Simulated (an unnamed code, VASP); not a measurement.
# Te2Mo in two plane-wave programs

Wanted: the spread between two codes on one cell, functional and k mesh. The structure shown is the start of the unnamed-code relaxation below; VASP solves that cell, so the two are compared at the walk's first step.

Method: plane waves, with VASP 6.6.1 beside it; PBEsol, in the unnamed code.

### 1. Set-up

The cell holds 3 atoms: 1 Mo and 2 Te. Its edges and angles: a = 3.491 Å, b = 3.570 Å, c = 31.000 Å, α = 90.0°, β = 90.0°, γ = 119.3°. Vacuum lies along c.

### 2. The unnamed code: relaxation, PBEsol

The unnamed code runs on its PAW soft_1 files.

The two programs are compared at the cell with which this relaxation starts, whose forces are those of its first step.

The input, input.yaml:

```yaml
crystal:
  lattice:
    - [3.4909760873, 0.0, 0.0]
    - [-1.7454880436, 3.113972195, 0.0]
    - [0.0, 0.0, 31.0]
  atoms:
    - { symbol: Mo, position: [0.3343631011, 0.6687262023, 0.3225806452] }
    - { symbol: Te, position: [0.6661517827, 0.3323035655, 0.3803205025] }
    - { symbol: Te, position: [0.6661517827, 0.3323035655, 0.2648407879] }
  periodic: [true, true, false]
kpoints:
  mp_grid: { grid: [9, 9, 1] }
hamiltonian:
  xc: pbesol
  pseudopotentials: { kind: paw, paw: { folder: soft_1 }, xc_functional: pbe }
scf:
  occupations: { method: gaussian, width: 0.02 }
output:
  forces: true
  stress: true
  eigenvalues: true
relax:
  adjacent_minimum: "off"
  f_tol: 0.001
  max_steps: 60
```

Started as:

```
$ dft run input.yaml --threads 4 --pin off --max-ram 16384MiB --backend cpu --events-out ev --progress --plain --runs-dir out
```

Numbers of over 12 decimals in the logs are rounded to 6 here.

The program printed:

```text
Warning: output.stress: scf.convergence.dr2_threshold = 1e-9 eV (the default of a walk held to its f_tol) is looser than the 3e-10 eV advised for a printed stress (1e-10 eV for each atom of the cell: 3). What an SCF threshold leaves in a stress goes as its square root, and in the free energy as the threshold itself, and one threshold admits the most on a small cell: [figures from the program's tests cut] Every solve  [...]
Engine: dft, aarch64-unknown-linux-gnu
Pseudopotentials: kind: paw
Pseudopotential: Mo, paw, valence charge 14, recommended cutoff 420 eV (normal), soft_1/Mo.paw
Pseudopotential: Te, paw, valence charge 16, recommended cutoff 420 eV (normal), soft_1/Te.paw
Functional definition: PBEsol
  exchange = pbesol_x
  correlation = pbesol_c
Crystal: 3 atoms, lattice volume = 336.995 Å³
Basis set: ecut = 420 eV, 6517 PW (Γ), exchange–correlation on 48×48×432 points (8 copies of the dense FFT grid, shifted against one another)
Bands: 28, of which v1, the nominal top of the filled ones, is band 23 counted from 1 (22 counted from 0)
Symmetry: 4 space group operations
Space group: Amm2 (ITA 38), of the structure as read, at distance tolerance 7.0e-5 Å
k-points: 25 of 81 (time reversal used)
Non-local potential: Mo, projectors of the file, l = 0: 3, l = 1: 2, l = 2: 2, l = 3: 1
Non-local potential: Te, projectors of the file, l = 0: 2, l = 1: 2, l = 2: 2, l = 3: 1
PAW form: soft (Blöchl's): semilocal exchange-correlation on the pseudo side does not see the compensation charge
PAW frozen core: Mo, regenerated for the run's functional, and the local potential with it (the file was generated under x = pbe(κ = 0.804, μ = 0.219515), c = pbe(β = 0.066725))
PAW frozen core: Te, regenerated for the run's functional, and the local potential with it (the file was generated under x = pbe(κ = 0.804, μ = 0.219515), c = pbe(β = 0.066725))
PAW one-centre angular grid: Mo, 590 points (default); XC on 64 Gauss nodes
PAW one-centre angular grid: Te, 590 points (default); XC on 64 Gauss nodes
Initial density: superposition of atomic densities (neutral atoms: chi_scale 0, normalization atom)
Initial wavefunctions: pseudopotential atomic-orbital guess
Functional: x = pbesol(κ = 0.804, μ = 0.123457), c = pbesol(β = 0.046)
SCF iter   1: F=—  HF=-18702.214021 eV  |F-HF|=—  |Δ(HF+E_count)|=         —  Δρ=2.44e-2  dr2=2.74e0  ethr=3.10e-3  ⟨swp⟩=20.2  Hψ=6032  notcnv=0
preconditioner: auto → Resta (q_TF=auto, 1.958 Å⁻¹)  ε∞=2.3  [insulator: Δε(μ)=1.103 eV  Ē_g=7.675 eV  σ=0.020 eV  W_gap=1.00  n_scr=18 (ndim 8)  ℏωp=8.6 eV  f_vac=0.745  D(μ)=0.00/eV (n_scr^D=0)  ε∞_Penn≈2.3  vacuum switching on, ρ_ref=4.3e-3 e/Å³]
SCF iter   2: F=—  HF=-18701.809421 eV  |F-HF|=—  |Δ(HF+E_count)|=   4.05e-1  Δρ=1.54e-2  dr2=2.87e0  ethr=3.10e-3  ⟨swp⟩=4.0  Hψ=1866  notcnv=0  defer=25
SCF iter   3: F=—  HF=-18701.544170 eV  |F-HF|=—  |Δ(HF+E_count)|=   2.65e-1  Δρ=9.89e-3  dr2=5.72e-1  ethr=3.10e-3  ⟨swp⟩=3.8  Hψ=1285  notcnv=0  defer=25
SCF iter   4: F=—  HF=-18701.469983 eV  |F-HF|=—  |Δ(HF+E_count)|=   7.42e-2  Δρ=3.95e-3  dr2=6.38e-2  ethr=1.24e-3  ⟨swp⟩=2.8  Hψ=1171  notcnv=0  defer=25
SCF iter   5: F=—  HF=-18701.459314 eV  |F-HF|=—  |Δ(HF+E_count)|=   1.07e-2  Δρ=6.12e-4  dr2=1.09e-3  ethr=1.39e-4  ⟨swp⟩=3.0  Hψ=1194  notcnv=0  defer=25
SCF iter   6: F=—  HF=-18701.459296 eV  |F-HF|=—  |Δ(HF+E_count)|=   1.79e-5  Δρ=1.92e-4  dr2=1.93e-4  ethr=2.36e-6  ⟨swp⟩=3.9  Hψ=1587  notcnv=0  defer=25
SCF iter   7: F=—  HF=-18701.459281 eV  |F-HF|=—  |Δ(HF+E_count)|=   1.51e-5  Δρ=2.07e-5  dr2=2.28e-6  ethr=4.19e-7  ⟨swp⟩=3.2  Hψ=1071  notcnv=0  defer=25
SCF iter   8: F=—  HF=-18701.459365 eV  |F-HF|=—  |Δ(HF+E_count)|=   8.38e-5  Δρ=4.83e-6  dr2=1.69e-7  ethr=4.96e-9  ⟨swp⟩=3.6  Hψ=1574  notcnv=0  defer=25
iter 9 did not close the SCF: its close was put off until two iterations running show no level that it waits for move by more than its bar (scf_convergence_deferred on its scf_iter line)
SCF iter   9: F=-18701.459365 eV  HF=-18701.459365 eV  |F-HF|=5.62e-9  |Δ(HF+E_count)|=   2.85e-8  Δρ=1.20e-6  dr2=4.71e-9  ethr=2.17e-10  ⟨swp⟩=20.4  Hψ=4332  notcnv=0
iter 10 did not close the SCF: its close was put off until two iterations running show no level that it waits for move by more than its bar (scf_convergence_deferred on its scf_iter line)
SCF iter  10: F=-18701.459365 eV  HF=-18701.459365 eV  |F-HF|=1.20e-10  |Δ(HF+E_count)|=   5.98e-9  Δρ=3.67e-7  dr2=4.57e-10  ethr=1.02e-11  ⟨swp⟩=3.1  Hψ=2945  notcnv=0
SCF iter  11: F=-18701.459365 eV  HF=-18701.459365 eV  |F-HF|=3.27e-11  |Δ(HF+E_count)|=  2.91e-10  Δρ=6.74e-8  dr2=2.56e-11  ethr=1.00e-12  ⟨swp⟩=2.9  Hψ=2588  notcnv=0
SCF 1 converged in 11 iterations: F = -18701.459365 eV  dr2 = 2.56e-11
  greatest PAW one-centre occupation: 0.998 electrons in one spin orbital (limit 2), on the Mo atom at site 0 (counted from 0), in its partial waves of l = 0
relax step   1: F+E_penalty+E_count = -18701.45936457 eV  Δ(F+E_penalty+E_count) = +0.000e0 eV  max|allowed force component| = 9.129e-2 eV/Å  Δτ_max = 0.0000 Å  (11 SCF iters, dr2 threshold 1.00e-7 eV, accepted)
[...]
relax step   2: F+E_penalty+E_count = -18701.45453662 eV  Δ(F+E_penalty+E_count) = +4.828e-3 eV  max|allowed force component| = 2.716e-1 eV/Å  Δτ_max = 0.0260 Å  (6 SCF iters, dr2 threshold 5.21e-7 eV, rejected (line search))
[...]
relax step   3: F+E_penalty+E_count = -18701.46010553 eV  Δ(F+E_penalty+E_count) = -7.410e-4 eV  max|allowed force component| = 3.171e-3 eV/Å  Δτ_max = 0.0067 Å  (6 SCF iters, dr2 threshold 1.00e-7 eV, accepted)
[...]
relax step   4: F+E_penalty+E_count = -18701.46010609 eV  Δ(F+E_penalty+E_count) = -5.564e-7 eV  max|allowed force component| = 3.911e-4 eV/Å  Δτ_max = 0.0001 Å  (6 SCF iters, accepted)
SCF converged after 6 iterations
Free energy (F): -18701.460106 eV
Harris-Foulkes:  -18701.460106 eV  (|F-HF|=4.00e-11)
Internal energy: -18701.460106 eV  (E = F + TS)
E sigma→0 (E₀):  -18701.460106 eV
Fermi energy:    -4.451165 eV
--- Per-component energies (eV) ---
  E_band       = -1363.170397
  E_kinetic    = 768.289920
  E_local      = -108564.316926  (includes V_loc(G=0)·N_el)
  E_nonlocal   = 289.237314
  E_hartree    = 53761.338559
  E_xc         = -418.039099
  E_vxc        = -422.759899  (∫ρ·V_xc dr)
  E_paw        = -12343.400089  (= ΣΔE_a)
  E_vpaw       = -956.297089  (= ΣTr[D̂ρ^β])
  E_aug_tail   = 0.000219  (compensation charges beyond the density's cutoff)
  E_ewald      = 47804.471073
  E_core_change = 0.958922  (= ΣΔE_core)
  E_smearing   = -0.000000  (= −TS)
  E_closure    = -0.000000  (closes the sum)
  Σ components = -18701.460106   (vs F -18701.460106, Δ=0.00e0)
--- Forces (eV/Å), atoms counted from 1 ---
  atom   1  Mo     0.00000000     0.00039100     0.00000000
  atom   2  Te    -0.00000000    -0.00019565     0.00016458
  atom   3  Te    -0.00000000    -0.00019565    -0.00016458
  max |Σ_I F_I| component: 3.06e-7 eV/Å
--- 2D stress c σ (N/m, compression-positive) ---
       -0.538230      -0.000000       0.000000
       -0.000000      -2.474008       0.000000
        0.000000       0.000000       0.000000
  P = ½ c Tr σ = -1.5061 N/m
--- Band table (eV; the first three rows and the last of 25) ---
  k-point 0: bands = [... 19 lower, -6.5678, -5.9742, -5.7934, -5.3900, -1.9564 (-1.9564°), -1.7597 (-1.7597°), -1.7072 (-1.7072°), -1.4083, ... 1 higher]
  k-point 1: bands = [... 19 lower, -6.4305, -5.9938, -5.7962, -5.4323, -2.5443, -2.5050, -1.7481 (-1.7481°), -1.6176, ... 1 higher]
  k-point 2: bands = [... 19 lower, -6.4296, -6.0546, -6.0012, -5.6965, -3.3889, -2.7759, -2.4410, -1.3530, ... 1 higher]
  k-point 24: bands = [... 19 lower, -7.7868, -7.1409, -6.0729, -5.4787, -3.5895, -3.1399, -2.8792, -1.3033, ... 1 higher]
  ° read free of the cell's end (the report's vacuum.weakly_bound_levels)
--- Relaxed structure (4 steps of the walk, 3 accepted, 0 SCFs on fresh bases) ---
  F+E_penalty+E_count = -18701.46010609 eV   max|allowed force component| = 3.911e-4 eV/Å
  cell:  # Å, volume = 336.9949 Å³
    - [3.4909760873, -2.8026785886501325e-11, 0.0]
    - [-1.745488043625, 3.113972, 0.0]
    - [0.0, 0.0, 31.0]
  atoms:
    - { symbol: Mo, position: [0.334840, 0.669680, 0.3225806452] }
    - { symbol: Te, position: [0.665913, 0.331827, 0.380105] }
    - { symbol: Te, position: [0.665913, 0.331827, 0.265056] }
```

It took 29 s on 4 threads of Arm Neoverse V1, shared host; peak memory 0.7 GiB.

### 3. VASP: single point, PBEsol, start cell, pair 1

The same cell, functional, mesh and smearing now go to VASP, with its own data sets.

Lines of VASP's logs that name or quote its potential files are left out.

The input, INCAR:

```
SYSTEM = Te2Mo
PREC = Accurate
ENCUT = 400
EDIFF = 1E-06
NELM = 120
ISMEAR = 0
SIGMA = 0.02
LREAL = .FALSE.
ALGO = Normal
GGA = PS
NBANDS = 19
LASPH = .TRUE.
LORBIT = 11
LWAVE = .FALSE.
LCHARG = .FALSE.
ISIF = 2
LDIPOL = .TRUE.
IDIPOL = 3
DIPOL = 0.5 0.5 0.323
LVHAR = .TRUE.
GGA_COMPAT = .FALSE.
EFERMI = MIDGAP
NELMDL = -8
KPAR = 2
```

The input, POSCAR:

```
Te2Mo
1.0
    3.4909760873      0.0000000000      0.0000000000
   -1.7454880436      3.1139721950      0.0000000000
    0.0000000000      0.0000000000     31.0000000000
Mo Te
1 2
Direct
    0.3343631333      0.6687262665      0.3225806452
    0.6661517726      0.3323035452      0.3803205161
    0.6661517726      0.3323035452      0.2648407742
```

The input, KPOINTS:

```
Automatic mesh
0
Gamma
9 9 1
0 0 0
```

PAW data sets: Mo_sv and Te (PBE family, release 64).

Started as:

```
$ mpirun -np 2 vasp_std
```

The program printed:

```text
[banner, memory and clock lines left out]
running    2 mpi-ranks, on    1 nodes
 distrk:  each k-point on    1 cores,    2 groups
 distr:  one band on    1 cores,    1 groups

 POSCAR found type information on POSCAR MoTe
 POSCAR found :  2 types and       3 ions
|                                                                             |
|               ----> ADVICE to this user running VASP <----                  |
|                                                                             |
|     You enforced a specific xc type in the INCAR file but a different       |
|     [... a line on the potential file left out ...]
|     I HOPE YOU KNOW WHAT YOU ARE DOING!                                     |
|                                                                             |

 LDA part: xc-table for (Slater+PW92), standard interpolation
 POSCAR, INCAR and KPOINTS ok, starting setup
 FFT: planning ... GRIDC
 FFT: planning ... GRID_SOFT
 FFT: planning ... GRID
 WAVECAR not read
 entering main loop
       N       E                     dE             d eps       ncg     rms          rms(c)
DAV:   1     0.117481556735E+03    0.11748E+03   -0.11134E+04  1350   0.811E+02
DAV:   2    -0.101046142344E+02   -0.12759E+03   -0.12498E+03  1338   0.175E+02
DAV:   3    -0.201513792114E+02   -0.10047E+02   -0.99727E+01  1344   0.442E+01
DAV:   4    -0.203642870831E+02   -0.21291E+00   -0.21226E+00  1355   0.666E+00
DAV:   5    -0.203666664040E+02   -0.23793E-02   -0.23779E-02  1271   0.776E-01
DAV:   6    -0.203667285804E+02   -0.62176E-04   -0.62176E-04  1427   0.102E-01
DAV:   7    -0.203667292311E+02   -0.65076E-06   -0.65065E-06  1271   0.103E-02
DAV:   8    -0.203667292485E+02   -0.17348E-07   -0.17071E-07  1060   0.143E-03    0.158E+01
DAV:   9    -0.199064765574E+02    0.46025E+00   -0.51475E+00   987   0.129E+01    0.629E+00
DAV:  10    -0.198760511474E+02    0.30425E-01   -0.51174E+00   995   0.108E+01    0.472E+00
DAV:  11    -0.195918525295E+02    0.28420E+00   -0.13504E+00   995   0.602E+00    0.144E+00
DAV:  12    -0.195941470567E+02   -0.22945E-02   -0.11311E-01  1188   0.180E+00    0.882E-01
DAV:  13    -0.195873957824E+02    0.67513E-02   -0.32501E-02  1059   0.104E+00    0.227E-01
DAV:  14    -0.195873502193E+02    0.45563E-04   -0.11172E-03  1213   0.201E-01    0.974E-02
[...]
DAV:  19    -0.195879907304E+02   -0.10316E-03   -0.80139E-06  1213   0.114E-02    0.429E-03
DAV:  20    -0.195880626920E+02   -0.71962E-04   -0.46127E-06  1077   0.749E-03    0.480E-03
DAV:  21    -0.195880962701E+02   -0.33578E-04   -0.67831E-07   948   0.220E-03    0.167E-03
DAV:  22    -0.195881077879E+02   -0.11518E-04   -0.28444E-07   897   0.170E-03    0.971E-04
DAV:  23    -0.195881159932E+02   -0.82053E-05   -0.19696E-07   851   0.155E-03    0.801E-04
DAV:  24    -0.195881184422E+02   -0.24490E-05   -0.37452E-08   717   0.867E-04    0.379E-04
DAV:  25    -0.195881199011E+02   -0.14589E-05   -0.20324E-08   724   0.478E-04    0.239E-04
DAV:  26    -0.195881208533E+02   -0.95220E-06   -0.89605E-09   637   0.287E-04
   1 F= -.19588121E+02 E0= -.19588121E+02  d E =0.000000E+00
```

OUTCAR, selected parts (step 3):

```text
ion  position               nearest neighbor table
   1  0.334  0.669  0.323-   2 2.71   2 2.71   3 2.71   3 2.71   2 2.73   3 2.73
   2  0.666  0.332  0.380-   1 2.71   1 2.71   1 2.73   3 3.58
   3  0.666  0.332  0.265-   1 2.71   1 2.71   1 2.73   2 3.58

  LATTYP: Found a base centered orthorhombic cell.
 ALAT       =     3.4909760873
 B/A-ratio  =     1.7840123319
 C/A-ratio  =     8.8800379105

 Subroutine GETGRP returns: Found  4 space group operations
 (whereof  2 operations were pure point group operations)

The static configuration has the point symmetry C_1h.
 The point group associated with its full space group is C_2v.

 Found     25 irreducible k-points:

   k-points           NKPTS =     25   k-points in BZ     NKDIM =     25   number of bands    NBANDS=     19

   dimension x,y,z NGX =    24 NGY =   24 NGZ =  210
   dimension x,y,z NGXF=    48 NGYF=   48 NGZF=  420

   ENCUT  =  400.0 eV  29.40 Ry    5.42 a.u.   5.69  5.82 50.55*2*pi/ulx,y,z

   NELECT =      26.0000    total number of electrons

 k-points in reciprocal lattice and weights: Automatic mesh
   0.00000000  0.00000000  0.00000000       0.012
   0.11111111  0.00000000  0.00000000       0.049
   0.22222222  0.00000000  0.00000000       0.049
   0.33333333  0.00000000  0.00000000       0.049
   0.44444444  0.00000000  0.00000000       0.049
   0.00000000  0.11111111  0.00000000       0.025
   0.11111111  0.11111111  0.00000000       0.049
   0.22222222  0.11111111  0.00000000       0.049
   0.33333333  0.11111111  0.00000000       0.049
[...]
0.00000000  0.44444444  0.00000000       0.025
   0.11111111  0.44444444  0.00000000       0.025

 dipolmoment           0.000000      0.000000      0.000004 electrons x Angstroem

 average (electrostatic) potential at core
       1 -83.2713       2 -95.9496       3 -95.9496

 E-fermi :  -1.5952

 k-point     1 :       0.0000    0.0000    0.0000
  band No.  band energies     occupation
    ...
      9      -3.7982      2.00000
     10      -3.6969      2.00000
     11      -3.0996      2.00000
     12      -2.9438      2.00000
     13      -2.5519      2.00000
     14       0.8789      0.00000
     15       1.1069      0.00000
     16       1.1502      0.00000
     17       1.4328      0.00000
     18       2.2303      0.00000
    ...

 k-point     2 :       0.1111    0.0000    0.0000
  band No.  band energies     occupation
    ...
      9      -4.1244      2.00000
     10      -3.7291      2.00000
     11      -3.2935      2.00000
     12      -2.8318      2.00000
     13      -2.5721      2.00000
     14       0.4173      0.00000
     15       0.4921      0.00000
     16       0.8746      0.00000
     17       1.0857      0.00000
     18       2.4964      0.00000
    ...

 k-point     3 :       0.2222    0.0000    0.0000
  band No.  band energies     occupation
    ...
      9      -4.8050      2.00000
     10      -3.7816      2.00000
     11      -3.3749      2.00000
     12      -3.0668      2.00000
     13      -2.7794      2.00000
     14      -0.4381      0.00000
     15       0.0646      0.00000
     16       0.1616      0.00000
     17       1.3427      0.00000
     18       2.9973      0.00000
    ...

  Total       -0.4980418     -1.8723905     -0.3182933     -0.0000000      0.0000000      0.0000000
  in kB       -2.3678441     -8.9019205     -1.5132643     -0.0000000      0.0000000      0.0000000
  external PRESSURE =      -4.2610096 kB  Pullay stress =       0.0000000 kB

  energy-cutoff  :      400.00
  volume of cell :      336.99
      direct lattice vectors                 reciprocal lattice vectors
     3.490976087  0.000000000  0.000000000     0.286452836  0.160566623  0.000000000
    -1.745488044  3.113972195  0.000000000     0.000000000  0.321133246  0.000000000
     0.000000000  0.000000000 31.000000000     0.000000000  0.000000000  0.032258065

 POSITION                                       TOTAL-FORCE (eV/Angst)
 -----------------------------------------------------------------------------------
      0.00000      2.08239     10.00000         0.000000      0.059608      0.000000
      1.74549      1.03478     11.78994        -0.000000     -0.029804     -0.060200
      1.74549      1.03478      8.21006        -0.000000     -0.029804      0.060200
 -----------------------------------------------------------------------------------
    total drift:                               -0.000000      0.000419      0.000047

  FREE ENERGIE OF THE ION-ELECTRON SYSTEM (eV)
  ---------------------------------------------------
  free  energy   TOTEN  =       -19.5881208533 eV

  energy  without entropy=      -19.5881208533  energy(sigma->0) =      -19.58812085

 vacuum level on the upper side and lower side of the slab         2.852         2.852

 total charge
# of ion       s       p       d       tot
------------------------------------------
    1        2.257   6.146   3.984  12.387
    2        1.384   1.978   0.061   3.422
    3        1.384   1.978   0.061   3.422
--------------------------------------------------
tot          5.024  10.102   4.105  19.232

[... 3 further parts left out ...]
```

This run has no spin polarisation, so a moment on Mo, if there is one, isn't seen.

### 4. Comparison

Known differences besides the potentials themselves: the unnamed code cuts the interaction across the vacuum, VASP repeats the sheet with a dipole correction (LDIPOL); the data sets hold 46 valence electrons in the unnamed code (on its PAW soft_1 files) and 26 in VASP; the cutoff is 420 eV in the unnamed code and 400 eV in VASP; the unnamed code makes its cores anew for this functional, VASP keeps those of its PBE data sets. Total energies have different zeros and are not compared.

Forces (eV/Å; atoms numbered as in POSCAR):

| atom | unnamed code x, y, z | VASP x, y, z |
| --- | --- | --- |
| Mo1 | 0.000, 0.058, 0.000 | 0.000, 0.060, 0.000 |
| Te2 | 0.000, -0.029, -0.091 | 0.000, -0.030, -0.060 |
| Te3 | 0.000, -0.029, 0.091 | 0.000, -0.030, 0.060 |

The forces differ by 15 meV/Å r.m.s., which is 39.2 % of the r.m.s. force of 0.037 eV/Å (both taken over all components). Where the cell holds vacuum, a pressure given here is an average over it and none of the material.

### 5. What the set-up changes

Further runs change the set-up of one program: the unnamed code's method, potentials or start, or VASP's data sets, cutoff or form of LDA. The table gives that difference for each run.

```csv
run,r.m.s. force difference (meV/Å)
as above,15
VASP with the data sets Mo and Te_sv_GW and a cutoff of 520 eV,19
```

(Part 1 of 2 ends here.)

[Lines on the potential files, build, host, timing and source positions are cut from VASP's logs without a mark.]

[Logs are printed without paths, hosts, clocks, repeated set-up lines and the standing remarks that a program may print on its own settings, such as how far it seeks lower states.]

[Hosts, paths, dates, database ids (printed as entryN), source tags and the programs' standing remarks are cut or masked in the printed files.]

[VASP runs that did not converge can be left out without a line of their own.]
